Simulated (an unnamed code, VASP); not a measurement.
# Cross-check of LuClF2 between VASP and the unnamed code, part 2 of 2

Wanted: the spread between two codes on one cell, functional and k mesh. The cell is invented: As first built, before any earlier steps moved the atoms or strained the cell (in the runner's words): Cl for half of the F in the LuF3 structure of space group P-3m1. It may not be a known or stable phase. The two relaxations start from unlike cells of this crystal (the structure described is the unnamed code's start), so only their ends are compared.

VASP 6.6.1 and the unnamed code.

So far: Starting point; VASP: relaxation of cell and atoms, PBEsol.

## Step 3: unnamed code: relaxation of cell and atoms, PBEsol

Level of this step: the unnamed code beside VASP: Kohn-Sham DFT, plane waves, PBEsol (unnamed code).

The unnamed code runs on its default PAW (the set named soft_2) files.

Its own start cell and the same functional, mesh and smearing now go to the unnamed code, which takes its cutoff from its data sets.

The input, input.yaml:

```yaml
crystal:
  lattice:
    - [4.0435099674, 0.0, 0.0]
    - [-2.0217549837, 3.5017823522, 0.0]
    - [0.0, 0.0, 4.4581527687]
  atoms:
    - { symbol: Lu, position: [0.0, 0.0, 0.5] }
    - { symbol: F, position: [0.3333333333, 0.6666666667, 0.60998933] }
    - { symbol: F, position: [0.6666666667, 0.3333333333, 0.39001067] }
    - { symbol: Cl, position: [0.0, 0.0, 0.0] }
kpoints:
  mp_grid: { grid: [6, 6, 6] }
scf:
  occupations: { method: gaussian, width: 0.03 }
hamiltonian:
  xc: pbesol
output:
  forces: true
  stress: true
relax:
  f_tol: 0.02
  max_steps: 60
  cell: {}
```

On the command line:

```bash
dft run input.yaml --threads 2 --pin off --max-ram 4096MiB --backend cpu --events-out ev --progress --plain --runs-dir out
```

Numbers of over 12 decimals in the logs are rounded to 6 here.

The program printed:

```text
Engine: dft, aarch64-unknown-linux-gnu
Pseudopotentials: kind: paw
Pseudopotential: Lu, paw, valence charge 25, recommended cutoff 420 eV (normal), Lu.paw
Pseudopotential: F, paw, valence charge 7, recommended cutoff 420 eV (normal), F.paw
Pseudopotential: Cl, paw, valence charge 7, recommended cutoff 420 eV (normal), Cl.paw
Functional definition: PBEsol
  exchange = pbesol_x
  correlation = pbesol_c
Crystal: 4 atoms, lattice volume = 63.125 Å³
Basis set: ecut = 420 eV, 1239 PW (Γ), exchange–correlation on 60×60×60 points (8 copies of the dense FFT grid, shifted against one another)
Bands: 28, of which v1, the nominal top of the filled ones, is band 23 counted from 1 (22 counted from 0)
Symmetry: 12 space group operations
Space group: P-3m1 (ITA 164), of the structure as read, at distance tolerance 4.0e-5 Å
k-points: 34 of 216
Non-local potential: Lu, projectors of the file, l = 0: 3, l = 1: 2, l = 2: 2, l = 3: 3
Non-local potential: F, projectors of the file, l = 0: 2, l = 1: 2, l = 2: 1
Non-local potential: Cl, projectors of the file, l = 0: 2, l = 1: 2, l = 2: 2
PAW form: soft (Blöchl's): semilocal exchange-correlation on the pseudo side does not see the compensation charge
PAW frozen core: Lu, regenerated for the run's functional, and the local potential with it (the file was generated under x = pbe(κ = 0.804, μ = 0.219515), c = pbe(β = 0.066725))
PAW frozen core: F, regenerated for the run's functional, and the local potential with it (the file was generated under x = pbe(κ = 0.804, μ = 0.219515), c = pbe(β = 0.066725))
PAW frozen core: Cl, regenerated for the run's functional, and the local potential with it (the file was generated under x = pbe(κ = 0.804, μ = 0.219515), c = pbe(β = 0.066725))
PAW one-centre angular grid: Lu, 590 points (default); XC on 64 Gauss nodes
PAW one-centre angular grid: F, 110 points (default); XC on 64 Gauss nodes
PAW one-centre angular grid: Cl, 110 points (default); XC on 64 Gauss nodes
Initial density: superposition of atomic densities (neutral atoms: chi_scale 0, normalization atom), corrected by the library's trained network
Initial wavefunctions: pseudopotential atomic-orbital guess
Functional: x = pbesol(κ = 0.804, μ = 0.123457), c = pbesol(β = 0.046)
SCF iter   1: F=—  HF=-17279.389745 eV  |F-HF|=—  |Δ(HF+E_count)|=         —  Δρ=1.40e-2  dr2=8.30e-2  ethr=1.77e-3  ⟨swp⟩=6.2  Hψ=4870  notcnv=0
preconditioner: auto → Resta (q_TF=auto, 2.588 Å⁻¹)  ε∞=5.3  [insulator: Δε(μ)=5.033 eV  Ē_g=15.003 eV  σ=0.030 eV  W_gap=1.00  n_scr=20 (ndim 8)  ℏωp=31.0 eV  f_vac=0.156  D(μ)=0.00/eV (n_scr^D=0)  ε∞_Penn≈5.3]
SCF iter   2: F=—  HF=-17279.365733 eV  |F-HF|=—  |Δ(HF+E_count)|=   2.40e-2  Δρ=2.92e-3  dr2=2.44e-3  ethr=1.80e-4  ⟨swp⟩=2.9  Hψ=2170  notcnv=0  defer=34
SCF iter   3: F=—  HF=-17279.365577 eV  |F-HF|=—  |Δ(HF+E_count)|=   1.56e-4  Δρ=1.54e-3  dr2=9.85e-4  ethr=5.32e-6  ⟨swp⟩=2.0  Hψ=1709  notcnv=0  defer=34
SCF iter   4: F=—  HF=-17279.365794 eV  |F-HF|=—  |Δ(HF+E_count)|=   2.17e-4  Δρ=6.61e-4  dr2=2.84e-4  ethr=2.14e-6  ⟨swp⟩=2.0  Hψ=1712  notcnv=0  defer=34
SCF iter   5: F=—  HF=-17279.365745 eV  |F-HF|=—  |Δ(HF+E_count)|=   4.82e-5  Δρ=1.91e-4  dr2=3.66e-5  ethr=6.18e-7  ⟨swp⟩=2.0  Hψ=1630  notcnv=0  defer=34
SCF iter   6: F=—  HF=-17279.365745 eV  |F-HF|=—  |Δ(HF+E_count)|=   7.46e-7  Δρ=9.19e-5  dr2=5.26e-6  ethr=7.96e-8  ⟨swp⟩=2.0  Hψ=1519  notcnv=0  defer=34
SCF iter   7: F=—  HF=-17279.365750 eV  |F-HF|=—  |Δ(HF+E_count)|=   5.00e-6  Δρ=2.18e-5  dr2=2.58e-7  ethr=1.14e-8  ⟨swp⟩=2.0  Hψ=1577  notcnv=0  defer=34
SCF iter   8: F=-17279.365750 eV  HF=-17279.365750 eV  |F-HF|=1.48e-8  |Δ(HF+E_count)|=   2.11e-7  Δρ=6.65e-6  dr2=2.42e-8  ethr=2.17e-10  ⟨swp⟩=5.9  Hψ=4770  notcnv=0
SCF 1 converged in 8 iterations: F = -17279.365750 eV  dr2 = 2.42e-8
  greatest PAW one-centre occupation: 0.998 electrons in one spin orbital (limit 2), on the Lu atom at site 0 (counted from 0), in its partial waves of l = 0
relax step   1: F+E_penalty+E_count = -17279.36574983 eV  Δ(F+E_penalty+E_count) = +0.000e0 eV  max|allowed force component| = 7.392e-1 eV/Å  Δτ_max = 0.0000 Å  P = +13.227 GPa  Ω = 63.125 Å³  (8 SCF iters, dr2 threshold 1.00e-7 eV, accepted)
[...]
relax step  10: F+E_penalty+E_count = -17281.02682555 eV  Δ(F+E_penalty+E_count) = -1.043e-4 eV  max|allowed force component| = 1.757e-4 eV/Å  Δτ_max = 0.0008 Å  P = -0.002 GPa  Ω = 67.482 Å³  energy of the carried Pulay correction = -2.910e-3 eV  (6 SCF iters, dr2 threshold 6.51e-9 eV, accepted)
[...]
relax step  11: F+E_penalty+E_count = -17281.03021396 eV  Δ(F+E_penalty+E_count) = -3.388e-3 eV  max|allowed force component| = 5.261e-4 eV/Å  Δτ_max = 0.0000 Å  P = +0.027 GPa  Ω = 67.482 Å³  stress off target by 1.03e-1 GPa  SCF on the basis re-selected at this cell (its energy is not comparable with the rows above)  (7 SCF iters)
[...]
relax step  12: F+E_penalty+E_count = -17281.03018055 eV  Δ(F+E_penalty+E_count) = +3.341e-5 eV  max|allowed force component| = 1.375e-4 eV/Å  Δτ_max = 0.0005 Å  P = -0.002 GPa  Ω = 67.498 Å³  energy of the carried Pulay correction = -4.460e-5 eV  (5 SCF iters, dr2 threshold 2.67e-8 eV, accepted)
[...]
relax step  13: F+E_penalty+E_count = -17281.03019728 eV  Δ(F+E_penalty+E_count) = -1.673e-5 eV  max|allowed force component| = 1.401e-4 eV/Å  Δτ_max = 0.0000 Å  P = -0.002 GPa  Ω = 67.498 Å³  stress off target by 4.85e-3 GPa  SCF on the basis re-selected at this cell (its energy is not comparable with the rows above)  (7 SCF iters)
basis re-selected at this cell: Δ(F+E_penalty+E_count) = -1.673e-5 eV, ΔP = -0.000 GPa vs the last step (what re-selecting the basis moved, of the pressure what is left beyond the Pulay correction that the steps carried, after the strain that the cell walked since its last selection, with what the two solves' SCF thresholds leave and, on support functions, any second-order correction that the steps lacked; it is no m [...]
SCF converged after 7 iterations
Free energy (F): -17281.030197 eV
Harris-Foulkes:  -17281.030197 eV  (|F-HF|=7.28e-12)
Internal energy: -17281.030197 eV  (E = F + TS)
E sigma→0 (E₀):  -17281.030197 eV
Fermi energy:    8.730315 eV
--- Per-component energies (eV) ---
  E_band       = -181.183751
  E_kinetic    = 991.353320
  E_local      = -9976.508995  (includes V_loc(G=0)·N_el)
  E_nonlocal   = 759.651045
  E_hartree    = 4202.073673
  E_xc         = -479.987574
  E_vxc        = -582.112012  (∫ρ·V_xc dr)
  E_paw        = -8284.220315  (= ΣΔE_a)
  E_vpaw       = 222.281238  (= ΣTr[D̂ρ^β])
  E_aug_tail   = 0.004188  (compensation charges beyond the density's cutoff)
  E_ewald      = -4494.751026
  E_core_change = 1.355485  (= ΣΔE_core)
  E_smearing   = -0.000000  (= −TS)
  E_closure    = 0.000000  (closes the sum)
  Σ components = -17281.030197   (vs F -17281.030197, Δ=0.00e0)
--- Forces (eV/Å), atoms counted from 1 ---
  atom   1  Lu    -0.00000000    -0.00000000     0.00000000
  atom   2  F      0.00000000    -0.00000000    -0.00014012
  atom   3  F     -0.00000000     0.00000000     0.00014012
  atom   4  Cl     0.00000000    -0.00000000     0.00000000
  max |Σ_I F_I| component: 2.71e-20 eV/Å
--- Stress (GPa, compression-positive) ---
       -0.004848       0.000000      -0.000000
        0.000000      -0.004848       0.000000
       -0.000000       0.000000       0.004592
  P = ⅓ Tr σ = -0.0017 GPa (-0.017 kbar)
--- Relaxed structure (10 steps of the walk, 10 accepted, 3 SCFs on fresh bases) ---
  F+E_penalty+E_count = -17281.03019728 eV   max|allowed force component| = 1.401e-4 eV/Å   (the final SCF, on the basis selected at the relaxed cell)
  cell:  # Å, volume = 67.4984 Å³
    - [3.884556, 0, 0]
    - [-1.942278, 3.364124, 1.545604734695758e-17]
    - [0, 1.967724242755159e-17, 5.165117]
  atoms:
    - { symbol: Lu, position: [0, 0, 0.500000] }
    - { symbol: F, position: [0.333333, 0.666667, 0.573623] }
    - { symbol: F, position: [0.666667, 0.333333, 0.426377] }
    - { symbol: Cl, position: [0, 0, 0.0] }
```

The job ended after 24 s (2 threads of Arm Neoverse V2, shared host; peak memory 0.39 GiB).

The column dr2 measures how far the density is from self-consistency, as an energy; F and HF (Harris–Foulkes) agree once it is small.

## Step 4: Differences

Known differences besides the potentials themselves: the data sets hold 46 valence electrons in the unnamed code (on its default PAW (the set named soft_2) files) and 30 in VASP; the cutoff is 420 eV in the unnamed code and 600 eV in VASP; the unnamed code makes its cores anew for this functional, VASP keeps those of its PBE data sets; the unnamed code adds a Pulay correction to the stress that steers its cell, VASP none. Total energies have different zeros and are not compared.

Compared:

| quantity | unnamed code | VASP | difference |
| --- | --- | --- | --- |
| volume (Å³) | 67.50 | 65.31 | +3.36 % |
| edge a after relaxation, in the typed setting (Å) | 3.885 | 3.830 | +1.44 % |
| edge c after relaxation, in the typed setting (Å) | 5.165 | 5.142 | +0.46 % |

## Step 5: What the set-up changes

Further runs change the set-up of one program: the unnamed code's method, potentials or start, or VASP's data sets, cutoff or form of LDA. The table gives the unnamed code less VASP for each quantity, since a change that brings one quantity closer may part another.

| run | volume (%) | edge a after relaxation, in the typed setting (%) | edge c after relaxation, in the typed setting (%) |
| --- | --- | --- | --- |
| as above | 3.4 | 1.4 | 0.46 |
| VASP with the data sets Lu, F and Cl | -0.42 | -0.22 | 0.0077 |

## Step 6: Summary of results

```
difference in volume (relaxation of cell and atoms, PBEsol) : 3.4 %
```

**Reading.** The difference in volume is 3.4 % (relaxation of cell and atoms, PBEsol), beyond the 1.2 % picked in this series as the mark of a large difference, as far as the stopping tolerances let one tell. The data sets hold unlike numbers of valence electrons (46 in the unnamed code and 30 in VASP), so part of the differences may come from the potentials. Relaxation of cell and atoms, PBEsol, VASP with the data sets Lu, F and Cl: the difference in volume goes from 3.4 to -0.42 %; the difference in edge a after relaxation, in the typed setting goes from 1.4 to -0.22 %; the difference in edge c after relaxation, in the typed setting goes from 0.46 to 0.0077 %. How closely two codes agree says nothing of how well the functional describes the real material.

[Lines on the potential files, build, host, timing and source positions are cut from VASP's logs without a mark.]

[Logs are printed without paths, hosts, clocks, repeated set-up lines and the standing remarks that a program may print on its own settings, such as how far it seeks lower states.]

[Hosts, paths, dates, database ids (printed as entryN), source tags and the programs' standing remarks are cut or masked in the printed files.]

[VASP runs that did not converge can be left out without a line of their own.]
